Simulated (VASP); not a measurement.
Calculation: SCAN meta-GGA, VASP's PBE PAW potentials (set 64) (plane waves; VASP).

The input files of a VASP run:

### POSCAR
```
NbN
1
    2.9640474903     0.0000000000    -0.0000000000
   -1.4820237452     2.5669400528     0.0000000000
   -0.0000000000    -0.0000000000     5.5712363566
N Nb
2 2
Direct
  0.0000000000   0.0000000000   0.0000000000
  0.0000000000   0.0000000000   0.5000000000
  0.3333330000   0.6666670000   0.2500000000
  0.6666670000   0.3333330000   0.7500000000
```

**KPOINTS_OPT**
```
k-points along high-symmetry lines
6
Line-mode
Reciprocal
  0.000000   0.000000   0.000000 ! GAMMA
  0.500000   0.000000   0.000000 ! M

  0.500000   0.000000   0.000000 ! M
  0.333333   0.333333   0.000000 ! K

  0.333333   0.333333   0.000000 ! K
  0.000000   0.000000   0.000000 ! GAMMA

  0.000000   0.000000   0.000000 ! GAMMA
  0.000000   0.000000   0.500000 ! A

  0.000000   0.000000   0.500000 ! A
  0.500000   0.000000   0.500000 ! L

  0.500000   0.000000   0.500000 ! L
  0.333333   0.333333   0.500000 ! H

  0.333333   0.333333   0.500000 ! H
  0.000000   0.000000   0.500000 ! A

  0.500000   0.000000   0.500000 ! L
  0.500000   0.000000   0.000000 ! M

  0.333333   0.333333   0.500000 ! H
  0.333333   0.333333   0.000000 ! K
```

KPOINTS:
```
kpoints
0
Gamma
13 13 6
0 0 0
```

INCAR:
```
ALGO = Normal
EDIFF = 1E-7
ENCUT = 520
ISIF = 2
ISMEAR = -5
LASPH = .TRUE.
LCHARG = .FALSE.
LEFG = .TRUE.
LMAXMIX = 4
LMIXTAU = .TRUE.
LORBIT = 11
LREAL = .FALSE.
LWAVE = .FALSE.
METAGGA = SCAN
NEDOS = 601
NELM = 100
PREC = Accurate
SYSTEM = NbN
```

POTCAR, in this order: N Nb_sv (PBE.64 set). Program: vasp_std.

Output

File OUTCAR:
```
 ion  position               nearest neighbor table
   1  0.000  0.000  0.000-   3 2.21   4 2.21   3 2.21   4 2.21   4 2.21   3 2.21
   2  0.000  0.000  0.500-   3 2.21   4 2.21   3 2.21   4 2.21   4 2.21   3 2.21
   3  0.333  0.667  0.250-   1 2.21   2 2.21   1 2.21   2 2.21   1 2.21   2 2.21
   4  0.667  0.333  0.750-   1 2.21   2 2.21   1 2.21   2 2.21   1 2.21   2 2.21
  LATTYP: Found a hexagonal cell.
 ALAT       =     2.9640474903
 C/A-ratio  =     1.8796042826
 Subroutine PRICEL returns:
 Original cell was already a primitive cell.
 Subroutine GETGRP returns: Found 24 space group operations
The static configuration has the point symmetry D_3d.
 The point group associated with its full space group is D_6h.
The dynamic configuration has the point symmetry D_3d.
 Subroutine INISYM returns: Found 24 space group operations
 Subroutine IBZKPT returns following result:
 Found     84 irreducible k-points:

 Following reciprocal coordinates:
            Coordinates               Weight
  0.000000  0.000000  0.000000      1.000000
  0.076923  0.000000  0.000000      6.000000
  0.153846  0.000000  0.000000      6.000000
  0.230769  0.000000  0.000000      6.000000
  0.307692  0.000000  0.000000      6.000000
  0.384615  0.000000  0.000000      6.000000
  0.461538 -0.000000  0.000000      6.000000
  0.076923  0.076923  0.000000      6.000000
  0.153846  0.076923  0.000000     12.000000
  0.230769  0.076923  0.000000     12.000000
  0.307692  0.076923  0.000000     12.000000
  0.384615  0.076923  0.000000     12.000000
  0.461538  0.076923  0.000000      6.000000
  0.153846  0.153846  0.000000      6.000000
  0.230769  0.153846  0.000000     12.000000
  0.307692  0.153846  0.000000     12.000000
  0.384615  0.153846  0.000000     12.000000
  0.230769  0.230769  0.000000      6.000000
  0.307692  0.230769  0.000000     12.000000
  0.384615  0.230769  0.000000      6.000000
...
```

**OSZICAR**
```
       N       E                     dE             d eps       ncg     rms          rms(c)
DAV:   1     0.369806169312E+03    0.36981E+03   -0.20996E+04  3696   0.179E+03
DAV:   2    -0.676343223123E+02   -0.43744E+03   -0.42866E+03  4256   0.680E+02
DAV:   3    -0.109728713393E+03   -0.42094E+02   -0.41668E+02  6922   0.157E+02
DAV:   4    -0.112319586870E+03   -0.25909E+01   -0.25804E+01  5600   0.324E+01
DAV:   5    -0.112443741923E+03   -0.12416E+00   -0.12328E+00  6336   0.714E+00    0.208E+01
DAV:   6    -0.930252729601E+02    0.19418E+02   -0.40828E+01  5760   0.600E+01    0.466E+00
DAV:   7    -0.896334023628E+02    0.33919E+01   -0.28309E+00  4860   0.166E+01    0.232E+00
DAV:   8    -0.899231979281E+02   -0.28980E+00   -0.15086E+00  4674   0.128E+01    0.142E+00
DAV:   9    -0.903083130245E+02   -0.38512E+00   -0.42400E-01  4772   0.821E+00    0.598E-01
DAV:  10    -0.902616583571E+02    0.46655E-01   -0.17915E-01  5134   0.449E+00    0.396E-01
DAV:  11    -0.903399470839E+02   -0.78289E-01   -0.26057E-02  5632   0.158E+00    0.282E-01
DAV:  12    -0.903671860348E+02   -0.27239E-01   -0.24791E-02  4434   0.183E+00    0.211E-01
DAV:  13    -0.903900457735E+02   -0.22860E-01   -0.13380E-02  4464   0.128E+00    0.911E-02
DAV:  14    -0.903913983894E+02   -0.13526E-02   -0.50644E-03  4776   0.562E-01    0.343E-02
DAV:  15    -0.903912131408E+02    0.18525E-03   -0.49674E-04  5942   0.195E-01    0.331E-02
DAV:  16    -0.903911918647E+02    0.21276E-04   -0.13936E-05  6138   0.316E-02    0.398E-02
DAV:  17    -0.903912656288E+02   -0.73764E-04   -0.36266E-04  4362   0.233E-01    0.138E-02
DAV:  18    -0.903912976013E+02   -0.31972E-04   -0.72820E-05  4452   0.949E-02    0.569E-03
DAV:  19    -0.903913072116E+02   -0.96103E-05   -0.40489E-06  5478   0.211E-02    0.367E-03
DAV:  20    -0.903913061329E+02    0.10787E-05   -0.58421E-07  4000   0.942E-03    0.265E-03
DAV:  21    -0.903913095440E+02   -0.34111E-05   -0.77920E-07  4060   0.971E-03    0.143E-03
DAV:  22    -0.903913096561E+02   -0.11211E-06   -0.18135E-07  3176   0.565E-03    0.110E-03
DAV:  23    -0.903913088817E+02    0.77445E-06   -0.11364E-07  3060   0.445E-03    0.898E-04
DAV:  24    -0.903913095338E+02   -0.65212E-06   -0.68797E-08  2988   0.326E-03    0.797E-04
DAV:  25    -0.903913094067E+02    0.12715E-06   -0.19802E-08  2928   0.195E-03    0.764E-04
DAV:  26    -0.903913083743E+02    0.10324E-05   -0.24570E-08  2886   0.195E-03    0.355E-04
DAV:  27    -0.903913078250E+02    0.54933E-06   -0.87497E-09  2868   0.129E-03    0.176E-04
DAV:  28    -0.903913077012E+02    0.12381E-06   -0.45822E-09  2862   0.883E-04    0.148E-04
DAV:  29    -0.903913076402E+02    0.60912E-07   -0.23753E-09  2820   0.645E-04
   1 F= -.90391308E+02 E0= -.90391308E+02  d E =0.000000E+00
       N       E                     dE             ncg
```

File OUTCAR:
```
------------------------ aborting loop because EDIFF is reached ----------------------------------------
  FORCE on cell =-STRESS in cart. coord.  units (eV):
  Direction    XX          YY          ZZ          XY          YZ          ZX
  --------------------------------------------------------------------------------------
  Total       -0.0276855     -0.0276855      0.0864637      0.0000000      0.0000000      0.0000000
  in kB       -1.0464316     -1.0464313      3.2680730      0.0000000      0.0000000      0.0000000
  external PRESSURE =       0.3917367 kB  Pullay stress =       0.0000000 kB
  volume of cell :       42.39
      direct lattice vectors                 reciprocal lattice vectors
     2.964047490  0.000000000  0.000000000     0.337376511  0.194784448  0.000000000
    -1.482023745  2.566940053  0.000000000     0.000000000  0.389568895  0.000000000
     0.000000000  0.000000000  5.571236357     0.000000000  0.000000000  0.179493372
 POSITION                                       TOTAL-FORCE (eV/Angst)
 -----------------------------------------------------------------------------------
      0.00000      0.00000      0.00000        -0.000000      0.000000      0.000000
      0.00000      0.00000      2.78562        -0.000000      0.000000      0.000000
     -0.00000      1.71129      1.39281         0.000000     -0.000000      0.000000
      1.48203      0.85565      4.17843        -0.000000      0.000000      0.000000
 -----------------------------------------------------------------------------------
    total drift:                                0.000000     -0.000000      0.000000
  FREE ENERGIE OF THE ION-ELECTRON SYSTEM (eV)
  ---------------------------------------------------
  free  energy   TOTEN  =       -90.3913076402 eV

  energy  without entropy=      -90.3913076402  energy(sigma->0) =      -90.39130764

 total charge

# of ion       s       p       d       tot
------------------------------------------
    1        1.251   2.546   0.000   3.797
    2        1.251   2.546   0.000   3.797
    3        2.153   6.064   2.402  10.620
    4        2.153   6.064   2.402  10.620
--------------------------------------------------
tot          6.810  17.220   4.804  28.834
```
(Selected blocks of OUTCAR.)

For a metal the tetrahedron method with Blöchl corrections gives inexact stress and forces.

The structure comes from a measured NbN entry (P6_3/mmc) of the Crystallography Open Database, whose conditions weren't checked. It was relaxed first.
